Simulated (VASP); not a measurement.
Input:

```
Pt
1.0
   -1.58422     1.58422     1.58422
    1.58422    -1.58422     1.58422
    1.58422     1.58422    -1.58422
Pt
1
Direct
  0.00000   0.00000   0.00000
```

Method: r2SCAN meta-GGA, VASP's PBE PAW potentials (set 64) (plane waves; VASP 6.6.1). Numerical set-up: 400 eV cut-off, 15×15×15 Γ-centred mesh, first-order Methfessel-Paxton smearing of 0.10 eV, potentials Pt.

Energy and stress use the plane-wave basis of the starting cell.

### Question
The ions, cell shape and volume are relaxed. What does this cell relax into?

### Answer

```
Pt
1.0
   -1.57080     1.57080     1.57080
    1.57080    -1.57080     1.57080
    1.57080     1.57080    -1.57080
Pt
1
Direct
  0.00000   0.00000   0.00000
```
Space group Im-3m (229), at a tolerance of 0.03 Å.

### Question
How do energy and volume change from the first to the last step?

### Answer
The energy (σ→0) changes by -8.1 meV/atom and the volume by -2.5 %, in 4 ionic steps.

| step | E(σ→0) (eV) | max force (eV/Å) | pressure (GPa) | volume (Å³) |
|---|---|---|---|---|
| 1 | -51.4117 | 0.000 | -6.24 | 15.90 |
| 2 | -51.3616 | 0.000 | 20.32 | 14.52 |
| 3 | -51.4199 | 0.000 | -0.14 | 15.51 |
| 4 | -51.4199 | 0.000 | 0.02 | 15.50 |

The structure comes from a computed database's Pt entry (Im-3m); it is a hypothetical bcc phase, as platinum is fcc in nature. This run relaxes it. Symmetry was kept, so distortions that lower it aren't found.
